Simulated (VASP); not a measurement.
A VASP calculation is set up with these files.

KPOINTS:
```
Automatic mesh
0
Gamma
7 7 5
0 0 0
```

INCAR:
```
SYSTEM = PtTe2
PREC = Accurate
ENCUT = 400
EDIFF = 1E-6
NELM = 100
ALGO = Normal
LREAL = .FALSE.
LASPH = .TRUE.
ISMEAR = -1
SIGMA = 0.8
GGA = PE
LMAXMIX = 6
LWAVE = .FALSE.
LCHARG = .FALSE.
ISIF = 2
```

### POSCAR
```
PtTe2
1
    2.0553000000    -3.5598840000     0.0000000000
    2.0553000000     3.5598840000     0.0000000000
    0.0000000000     0.0000000000     5.3244000000
Te Pt
2 1
Direct
  0.3333330000   0.6666670000   0.2540000000
  0.6666670000   0.3333330000   0.7460000000
  0.0000000000   0.0000000000   0.0000000000
```

POTCAR, in this order: Te Pt (PBE.64 set). Program: vasp_std.

The run wrote:

standard output:
```
 POSCAR found type information on POSCAR TePt
 POSCAR found :  2 types and       3 ions
 Reading from existing POTCAR
 Reading from existing POTCAR
 LDA part: xc-table for (Slater+PW92), standard interpolation
 POSCAR, INCAR and KPOINTS ok, starting setup
 WAVECAR not read
 entering main loop
       N       E                     dE             d eps       ncg     rms          rms(c)
DAV:   1     0.885361422869E+02    0.88536E+02   -0.79103E+03   984   0.990E+02
DAV:   2    -0.119941850542E+02   -0.10053E+03   -0.98166E+02  1269   0.192E+02
DAV:   3    -0.154805754848E+02   -0.34864E+01   -0.34449E+01  1128   0.387E+01
DAV:   4    -0.155317819102E+02   -0.51206E-01   -0.51139E-01  1379   0.497E+00
DAV:   5    -0.155321289355E+02   -0.34703E-03   -0.34659E-03  1170   0.320E-01    0.140E+01
DAV:   6    -0.153108962436E+02    0.22123E+00   -0.24643E+00   988   0.149E+01    0.928E+00
DAV:   7    -0.152029439268E+02    0.10795E+00   -0.70819E-01   974   0.877E+00    0.419E+00
DAV:   8    -0.151759674625E+02    0.26976E-01   -0.77463E-02  1023   0.263E+00    0.975E-01
DAV:   9    -0.151743835456E+02    0.15839E-02   -0.10532E-02  1079   0.918E-01    0.360E-01
DAV:  10    -0.151744651636E+02   -0.81618E-04   -0.14956E-03  1142   0.290E-01    0.109E-01
DAV:  11    -0.151744321313E+02    0.33032E-04   -0.17131E-04  1086   0.118E-01    0.538E-02
DAV:  12    -0.151744372802E+02   -0.51489E-05   -0.17077E-05  1128   0.288E-02    0.338E-02
DAV:  13    -0.151744366254E+02    0.65485E-06   -0.55016E-06  1023   0.196E-02
   1 F= -.15174437E+02 E0= -.13392483E+02  d E =-.356391E+01
```

**OUTCAR**
```
------------------------ aborting loop because EDIFF is reached ----------------------------------------
  FORCE on cell =-STRESS in cart. coord.  units (eV):
  Direction    XX          YY          ZZ          XY          YZ          ZX
  --------------------------------------------------------------------------------------
  Total        1.9448681      1.9448681      2.3558093      0.0000000      0.0000000      0.0000000
  in kB       39.9934626     39.9934620     48.4438863      0.0000000      0.0000000      0.0000000
  external PRESSURE =      42.8102703 kB  Pullay stress =       0.0000000 kB
  volume of cell :       77.91
      direct lattice vectors                 reciprocal lattice vectors
     2.055300000 -3.559884000  0.000000000     0.243273488 -0.140454015  0.000000000
     2.055300000  3.559884000  0.000000000     0.243273488  0.140454015  0.000000000
     0.000000000  0.000000000  5.324400000     0.000000000  0.000000000  0.187814589
  FREE ENERGIE OF THE ION-ELECTRON SYSTEM (eV)
  ---------------------------------------------------
  free  energy   TOTEN  =       -15.1744366254 eV

  energy  without entropy=      -11.6105284257  energy(sigma->0) =      -13.39248253
```
(Selected blocks of OUTCAR.)

Problem. Read input and log: which fault does this run have?
A. ENCUT is too low for a cell relaxation, so Pulay stress biases the volume
B. Methfessel-Paxton smearing was used on a material with a gap
C. SIGMA is far too large
D. LEPSILON was set with a meta-GGA

Solution. C, SIGMA is far too large. The run ends without an error. Against the sound run, the energy per atom (σ→0) increases by 0.057 eV/atom; the pressure rises by 4.83 GPa.

To mend it, set ISMEAR = 1, set SIGMA = 0.1.

The mended run (PBE GGA, plane waves, VASP's PBE PAW potentials (set 64)) converges, and its OSZICAR ends with
```
   1 F= -.13564918E+02 E0= -.13564356E+02  d E =-.168548E-02
```

The compound is PtTe2 in the 1T layered structure. The cell was not relaxed at this level.
